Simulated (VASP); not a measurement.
# Results of a VASP single-point calculation on InBi (strained zincblende)

POSCAR

```
In Bi
 1.0000000000000000
     0.0000000000000000    3.3807788115999999    3.3807788115999999
     3.5190526648999998    0.0000000000000000    3.3807788115999999
     3.5190526648999998    3.3807788115999999    0.0000000000000000
 In  Bi
   1   1
Cartesian
  0.0000000000000000  0.0000000000000000  0.0000000000000000
  1.7595263324499997  1.6903894058000000  1.6903894058000000
```

```json
{"gap between bands v and c": "-0.07 eV (bands overlap: a metal)", "least direct gap": "0.00 eV"}
```

Band v is the last that the valence electrons fill when counted band by band, and c is the next. Levels in eV from the top of v:

```
point    v−1      v      c   c+1
    Γ  -0.20   0.00   0.00  2.99
    X  -2.18  -2.16   1.28  1.31
    K  -2.84  -1.86   1.47  3.43
    L  -1.10  -0.86  -0.07  3.84
    W  -2.64  -2.47   3.02  3.38
```

Problem. Which of these levels of theory gave these results?
A. PBE
B. PBE0
C. LDA
D. PBEsol
E. r²SCAN
F. HSE06
G. PBE with spin–orbit coupling

Solution. E.

The INCAR was:

```
EDIFF = 1E-7
ISIF = 2
ISMEAR = -1
ALGO = Normal
METAGGA = R2SCAN
PREC = Accurate
NELM = 120
ENCUT = 520
LCHARG = .FALSE.
LASPH = .TRUE.
NBANDS = 21
SIGMA = 0.02
LREAL = .FALSE.
NSW = 0
LWAVE = .FALSE.
IBRION = -1
```

The r2SCAN single point behind this (2 atoms in its input) took 3.6 min (wall time) on one MPI rank of Intel Xeon Platinum 8488C. The command was `mpirun -np 1 vasp_std`. The host was shared with other jobs, which can slow a run.
